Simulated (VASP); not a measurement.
```yaml
crystal:
  lattice:
    - [0.00000, 2.51710, 2.51710]
    - [2.51710, 0.00000, 2.51710]
    - [2.51710, 2.51710, 0.00000]
  atoms:
    - { symbol: Hf, position: [0.00000, 0.00000, 0.00000] }
    - { symbol: O, position: [0.25000, 0.25000, 0.25000] }
    - { symbol: O, position: [0.75000, 0.75000, 0.75000] }
```

These are r2SCAN meta-GGA, VASP's PBE PAW potentials (set 64) (plane waves; VASP 6.6.1) values and carry that method's errors. Run with 600 eV cut-off, 10×10×10 Γ-centred mesh, Gaussian smearing of 0.050 eV, potentials Hf_pv O.

Stress in GPa, positive for a compressed cell; the cube axes lie along x, y and z, and the ions stay on their sites.

| strain | σxx | σyy | σzz |
|---|---|---|---|
| none | -0.40 | -0.40 | -0.40 |
| εzz = +0.5 % | -0.93 | -0.93 | -3.45 |
| εzz = -0.5 % | 0.14 | 0.14 | 2.72 |
| εzz = +1.0 % | -1.43 | -1.43 | -6.44 |
| εzz = -1.0 % | 0.72 | 0.72 | 5.90 |
| εzz = +1.5 % | -1.90 | -1.90 | -9.36 |
| εzz = -1.5 % | 1.31 | 1.31 | 9.16 |
| εzz = +2.0 % | -2.35 | -2.35 | -12.21 |
| εzz = -2.0 % | 1.94 | 1.94 | 12.50 |

Q: Fit C11 and C12 to these rows, and predict the stress for εzz = +3.0 %.

A: Least squares on Δσ_i = −C11 ε_i − C12 (ε_j + ε_k) over all components shown gives C11 = 617 GPa and C12 = 107 GPa, and so σxx, σyy, σzz = -3.62, -3.62, -18.92 GPa. The run gave -3.18, -3.18, -17.75 GPa; the difference holds the non-linear terms and numerical noise.

Left out are shears, moved atoms, failed runs and, from the fit, strains over 2.5 %.

The compound is HfO2 in the fluorite structure, the high-temperature cubic form, which is unstable at 0 K; the monoclinic form is the stable one.
